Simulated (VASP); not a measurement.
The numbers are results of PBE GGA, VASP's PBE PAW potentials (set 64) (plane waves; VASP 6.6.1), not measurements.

A VASP calculation is set up with these files.

### KPOINTS
```
Automatic
0
gamma
  7 7 1
```

POSCAR:
```
Li(111) slab
1
    4.8494829232    -0.0000000000     0.0000000000
   -2.4247419529     4.1997760817     0.0000000000
   -0.0000000000     0.0000000000    24.6372288955
Li
10
Direct
  0.0000000000   0.0000000000   0.3191950000
  0.6666670000   0.3333330000   0.3593740000
  0.3333330000   0.6666670000   0.3995530000
  0.0000000000   0.0000000000   0.4397320000
  0.6666670000   0.3333330000   0.4799110000
  0.3333330000   0.6666670000   0.5200890000
  0.0000000000   0.0000000000   0.5602680000
  0.6666670000   0.3333330000   0.6004470000
  0.3333330000   0.6666670000   0.6406260000
  0.0000000000   0.0000000000   0.6808050000
```

INCAR:
```
SYSTEM = Li(111) slab
PREC = Normal
ENCUT = 450
EDIFF = 1E-5
NELM = 100
ALGO = Normal
LREAL = .FALSE.
LASPH = .TRUE.
ISMEAR = 1
SIGMA = 0.1
GGA = PE
LWAVE = .TRUE.
LCHARG = .FALSE.
NELMIN = 4
LDIPOL = .TRUE.
IDIPOL = 3
DIPOL = 0.5 0.5 0.5
IBRION = 2
ISIF = 2
NSW = 50
EDIFFG = -0.03
```

POTCAR, in this order: Li_sv (PBE.64 set). Program: vasp_std.

The run wrote:

File OSZICAR:
```
...
DAV:  19    -0.176165510206E+02   -0.79541E-04   -0.83579E-06   278   0.987E-03    0.226E-03
DAV:  20    -0.176165737508E+02   -0.22730E-04   -0.25823E-06   270   0.596E-03    0.820E-04
DAV:  21    -0.176165819627E+02   -0.82119E-05   -0.12505E-06   237   0.409E-03
   1 F= -.17616582E+02 E0= -.17614860E+02  d E =-.176166E+02
       N       E                     dE             d eps       ncg     rms          rms(c)
DAV:   1    -0.176204193048E+02   -0.38456E-02   -0.12218E+00   336   0.876E+00    0.573E-02
DAV:   2    -0.176219501231E+02   -0.15308E-02   -0.15902E-02   359   0.923E-01    0.116E-02
DAV:   3    -0.176220708281E+02   -0.12070E-03   -0.10714E-03   601   0.186E-01    0.130E-02
DAV:   4    -0.176220722279E+02   -0.13998E-05   -0.22391E-05   371   0.311E-02
   2 F= -.17622072E+02 E0= -.17620415E+02  d E =-.549027E-02
       N       E                     dE             d eps       ncg     rms          rms(c)
DAV:   1    -0.176202716260E+02    0.17992E-02   -0.10953E+01   336   0.263E+01    0.185E-01
DAV:   2    -0.176352051738E+02   -0.14934E-01   -0.15519E-01   349   0.281E+00    0.357E-02
DAV:   3    -0.176367434655E+02   -0.15383E-02   -0.14766E-02   641   0.656E-01    0.570E-02
DAV:   4    -0.176367252958E+02    0.18170E-04   -0.19988E-04   534   0.901E-02    0.443E-02
DAV:   5    -0.176367108699E+02    0.14426E-04   -0.44788E-05   400   0.502E-02    0.174E-02
DAV:   6    -0.176367193434E+02   -0.84735E-05   -0.63562E-05   515   0.648E-02
   3 F= -.17636719E+02 E0= -.17635277E+02  d E =-.201374E-01
       N       E                     dE             d eps       ncg     rms          rms(c)
DAV:   1    -0.175750053923E+02    0.61705E-01   -0.43274E+01   336   0.528E+01    0.467E-01
DAV:   2    -0.176533424444E+02   -0.78337E-01   -0.81997E-01   413   0.601E+00    0.146E-01
DAV:   3    -0.176591108591E+02   -0.57684E-02   -0.54488E-02   593   0.141E+00    0.131E-01
DAV:   4    -0.176590558558E+02    0.55003E-04   -0.21815E-03   531   0.292E-01    0.120E-01
DAV:   5    -0.176587965895E+02    0.25927E-03   -0.54926E-04   534   0.173E-01    0.173E-02
DAV:   6    -0.176588395209E+02   -0.42931E-04   -0.42441E-04   527   0.975E-02    0.352E-02
DAV:   7    -0.176588274385E+02    0.12082E-04   -0.49520E-05   373   0.419E-02    0.225E-02
DAV:   8    -0.176588296208E+02   -0.21823E-05   -0.16804E-05   309   0.242E-02
   4 F= -.17658830E+02 E0= -.17658060E+02  d E =-.422477E-01
       N       E                     dE             d eps       ncg     rms          rms(c)
DAV:   1    -0.170859917821E+02    0.57284E+00   -0.16451E+02   336   0.102E+02    0.149E+00
DAV:   2    -0.176200706199E+02   -0.53408E+00   -0.57015E+00   421   0.134E+01    0.468E-01
DAV:   3    -0.176753676655E+02   -0.55297E-01   -0.53695E-01   561   0.447E+00    0.468E-01
DAV:   4    -0.176765999184E+02   -0.12323E-02   -0.35636E-02   563   0.971E-01    0.461E-01
DAV:   5    -0.176739118174E+02    0.26881E-02   -0.23001E-03   565   0.340E-01    0.319E-01
DAV:   6    -0.176729996568E+02    0.91216E-03   -0.10998E-02   567   0.546E-01    0.204E-01
DAV:   7    -0.176726492059E+02    0.35045E-03   -0.20807E-03   525   0.370E-01    0.151E-01
DAV:   8    -0.176725644429E+02    0.84763E-04   -0.30534E-04   481   0.104E-01    0.151E-01
DAV:   9    -0.176725642257E+02    0.21719E-06   -0.14669E-05   313   0.255E-02
   5 F= -.17672564E+02 E0= -.17673391E+02  d E =-.559823E-01
       N       E                     dE             d eps       ncg     rms          rms(c)
DAV:   1    -0.176649213776E+02    0.76431E-02   -0.59245E+00   336   0.192E+01    0.255E-01
DAV:   2    -0.176723933157E+02   -0.74719E-02   -0.80668E-02   360   0.206E+00    0.996E-02
DAV:   3    -0.176731939808E+02   -0.80067E-03   -0.67372E-03   633   0.448E-01    0.289E-02
DAV:   4    -0.176732500290E+02   -0.56048E-04   -0.17852E-04   532   0.797E-02    0.130E-02
DAV:   5    -0.176732559399E+02   -0.59110E-05   -0.13305E-05   277   0.221E-02
   6 F= -.17673256E+02 E0= -.17673835E+02  d E =-.566740E-01
       N       E                     dE             d eps       ncg     rms          rms(c)
DAV:   1    -0.176508001983E+02    0.22450E-01   -0.16669E+01   336   0.341E+01    0.273E-01
DAV:   2    -0.176803994258E+02   -0.29599E-01   -0.29813E-01   376   0.395E+00    0.453E-02
DAV:   3    -0.176835606175E+02   -0.31612E-02   -0.29580E-02   627   0.906E-01    0.802E-02
DAV:   4    -0.176835635933E+02   -0.29758E-05   -0.48048E-04   545   0.125E-01    0.651E-02
DAV:   5    -0.176835337896E+02    0.29804E-04   -0.12907E-04   589   0.675E-02    0.151E-02
DAV:   6    -0.176835570875E+02   -0.23298E-04   -0.11227E-04   596   0.586E-02    0.291E-02
DAV:   7    -0.176835537335E+02    0.33540E-05   -0.24123E-05   349   0.255E-02
   7 F= -.17683554E+02 E0= -.17683963E+02  d E =-.102978E-01
       N       E                     dE             d eps       ncg     rms          rms(c)
DAV:   1    -0.171701960625E+02    0.51336E+00   -0.14129E+02   346   0.101E+02    0.149E+00
DAV:   2    -0.176516250105E+02   -0.48143E+00   -0.51302E+00   440   0.134E+01    0.431E-01
DAV:   3    -0.177052022661E+02   -0.53577E-01   -0.49293E-01   558   0.401E+00    0.412E-01
DAV:   4    -0.177066937194E+02   -0.14915E-02   -0.31396E-02   572   0.943E-01    0.399E-01
DAV:   5    -0.177042444815E+02    0.24492E-02   -0.21295E-03   586   0.298E-01    0.221E-01
DAV:   6    -0.177041085483E+02    0.13593E-03   -0.74612E-03   542   0.646E-01    0.225E-01
DAV:   7    -0.177036810800E+02    0.42747E-03   -0.14244E-03   442   0.275E-01    0.157E-01
DAV:   8    -0.177035508854E+02    0.13019E-03   -0.35335E-04   628   0.130E-01    0.942E-02
DAV:   9    -0.177035440328E+02    0.68525E-05   -0.15677E-04   532   0.669E-02    0.518E-02
DAV:  10    -0.177035417511E+02    0.22817E-05   -0.22532E-04   614   0.704E-02    0.227E-02
DAV:  11    -0.177035439699E+02   -0.22188E-05   -0.71047E-05   509   0.419E-02
   8 F= -.17703544E+02 E0= -.17703506E+02  d E =-.302880E-01
       N       E                     dE             d eps       ncg     rms          rms(c)
DAV:   1    -0.176677744664E+02    0.35767E-01   -0.18852E+01   336   0.362E+01    0.285E-01
DAV:   2    -0.177019375052E+02   -0.34163E-01   -0.34623E-01   384   0.422E+00    0.456E-02
DAV:   3    -0.177053687741E+02   -0.34313E-02   -0.31559E-02   611   0.933E-01    0.849E-02
DAV:   4    -0.177053667471E+02    0.20270E-05   -0.64321E-04   542   0.142E-01    0.728E-02
DAV:   5    -0.177053167482E+02    0.49999E-04   -0.12955E-04   589   0.659E-02    0.236E-02
DAV:   6    -0.177053446847E+02   -0.27937E-04   -0.12661E-04   584   0.679E-02    0.270E-02
DAV:   7    -0.177053445142E+02    0.17052E-06   -0.42206E-05   445   0.323E-02
   9 F= -.17705345E+02 E0= -.17705268E+02  d E =-.320886E-01
       N       E                     dE             d eps       ncg     rms          rms(c)
DAV:   1    -0.176985728397E+02    0.67718E-02   -0.39222E+00   336   0.165E+01    0.116E-01
DAV:   2    -0.177049378976E+02   -0.63651E-02   -0.63768E-02   365   0.188E+00    0.248E-02
DAV:   3    -0.177054327760E+02   -0.49488E-03   -0.45680E-03   643   0.374E-01    0.231E-02
DAV:   4    -0.177054414950E+02   -0.87190E-05   -0.86184E-05   442   0.487E-02
  10 F= -.17705441E+02 E0= -.17705332E+02  d E =-.321856E-01
       N       E                     dE             d eps       ncg     rms          rms(c)
DAV:   1    -0.176908518584E+02    0.14581E-01   -0.10090E+01   336   0.282E+01    0.182E-01
DAV:   2    -0.177061071276E+02   -0.15255E-01   -0.15431E-01   357   0.313E+00    0.388E-02
DAV:   3    -0.177075056954E+02   -0.13986E-02   -0.13457E-02   623   0.680E-01    0.476E-02
DAV:   4    -0.177075072099E+02   -0.15145E-05   -0.24191E-04   523   0.946E-02    0.343E-02
DAV:   5    -0.177075117515E+02   -0.45416E-05   -0.27453E-05   356   0.343E-02
  11 F= -.17707512E+02 E0= -.17707214E+02  d E =-.207026E-02
```

### OUTCAR
```
------------------------ aborting loop because EDIFF is reached ----------------------------------------
  FORCE on cell =-STRESS in cart. coord.  units (eV):
  Direction    XX          YY          ZZ          XY          YZ          ZX
  --------------------------------------------------------------------------------------
  Total       -2.1920895     -2.1920902     -1.7526506      0.0000003      0.0000000      0.0000000
  in kB       -6.9993132     -6.9993155     -5.5961906      0.0000008      0.0000000      0.0000000
  external PRESSURE =      -6.5316064 kB  Pullay stress =       0.0000000 kB
  volume of cell :      501.78
      direct lattice vectors                 reciprocal lattice vectors
     4.849482923  0.000000000  0.000000000     0.206207552  0.119053990  0.000000000
    -2.424741953  4.199776082  0.000000000     0.000000000  0.238107933  0.000000000
     0.000000000  0.000000000 24.637228896     0.000000000  0.000000000  0.040588980
 POSITION                                       TOTAL-FORCE (eV/Angst)
 -----------------------------------------------------------------------------------
      0.00000      0.00000      7.75627        -0.000000     -0.000000      0.006533
      2.42474      1.39992      9.10678         0.000000     -0.000000      0.014104
     -0.00000      2.79985      9.59235         0.000000     -0.000000     -0.006471
      0.00000      0.00000     10.73219        -0.000000     -0.000000      0.015959
      2.42474      1.39992     12.03140        -0.000000      0.000000     -0.009639
     -0.00000      2.79985     12.60582         0.000000     -0.000000      0.009639
     -2.42474      4.19978     13.90504        -0.000000      0.000000     -0.015959
      2.42474      1.39992     15.04488        -0.000000     -0.000000      0.006471
     -0.00000      2.79985     15.53045        -0.000000      0.000000     -0.014104
      0.00000      0.00000     16.88096        -0.000000      0.000000     -0.006533
 -----------------------------------------------------------------------------------
    total drift:                                0.000000      0.000000      0.000000
  FREE ENERGIE OF THE ION-ELECTRON SYSTEM (eV)
  ---------------------------------------------------
  free  energy   TOTEN  =       -17.7075117515 eV

  energy  without entropy=      -17.7066192539  energy(sigma->0) =      -17.70721425

 reached required accuracy - stopping structural energy minimisation
```
(Selected blocks of OUTCAR.)

### CONTCAR
```
Li(111) slab
   1.00000000000000
     4.8494829232000001    0.0000000000000000    0.0000000000000000
    -2.4247419528999998    4.1997760816999996    0.0000000000000000
     0.0000000000000000    0.0000000000000000   24.6372288955000016
  Li
    10
Direct
     0.0000000000000000    0.0000000000000000    0.3148191155260345
     0.6666669999999968    0.3333330000000032    0.3696350547591121
     0.3333330000000032    0.6666669999999968    0.3893435640909845
     0.0000000000000000    0.0000000000000000    0.4356086444145320
     0.6666669999999968    0.3333330000000032    0.4883424404774158
     0.3333330000000032    0.6666669999999968    0.5116575595225838
     0.0000000000000000    1.0000000000000000    0.5643913555854678
     0.6666669999999968    0.3333330000000032    0.6106564359090153
     0.3333330000000032    0.6666669999999968    0.6303649452408880
     0.0000000000000000    0.0000000000000000    0.6851808844739654
```

At this cut-off the stress carries a Pulay error, which pulls relaxed volumes low.

The cell is a thin slab with vacuum, built from Li (bcc): (111) face.
